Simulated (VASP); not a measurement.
These are PBE GGA, VASP's PBE PAW potentials (set 64) (plane waves; VASP) values and carry that method's errors.

Input for VASP

### POSCAR
```
TeSe2
1
    3.8856300000     0.0000000000     0.0000000000
   -1.9428150000     3.3650540000     0.0000000000
    0.0000000000     0.0000000000    17.1592430000
Te Se
1 2
Direct
  0.0000000000   0.0000000000   0.5000000000
  0.3333330000   0.6666670000   0.5920570000
  0.6666670000   0.3333330000   0.4079430000
```

### KPOINTS_OPT
```
k-points along high-symmetry lines
20
Line-mode
Reciprocal
  0.000000   0.000000   0.000000 ! GAMMA
  0.500000   0.000000   0.000000 ! M

  0.500000   0.000000   0.000000 ! M
  0.333333   0.333333   0.000000 ! K

  0.333333   0.333333   0.000000 ! K
  0.000000   0.000000   0.000000 ! GAMMA
```

KPOINTS:
```
Automatic
0
G
  7 7 1
0 0 0
```

### INCAR
```
SYSTEM = TeSe2
PREC = Accurate
ENCUT = 300
EDIFF = 1E-6
NELM = 100
ALGO = Normal
LREAL = .FALSE.
LASPH = .TRUE.
ISMEAR = -1
SIGMA = 0.136
GGA = PE
LMAXMIX = 4
LWAVE = .FALSE.
LCHARG = .FALSE.
ISIF = 2
```

POTCAR, in this order: Te Se (PBE.64 set). Program: vasp_std.

The cell holds a wide vacuum, so values per volume refer to the whole cell. Unless said otherwise, spin-orbit coupling is left out, though it shifts the bands of the heavy elements here.

### Question
Predict the energy per atom (σ→0) and the largest force.

### Answer

```
Quantity                                                              Result
----------------------------------  ----------------------------------------
energy per atom (σ→0)                                         -3.334 eV/atom
largest force                                                     0.978 eV/Å
```

The cell is a hypothetical TeSe2 sheet with vacuum, built from a generated structure and not relaxed, so the large force belongs to this geometry.
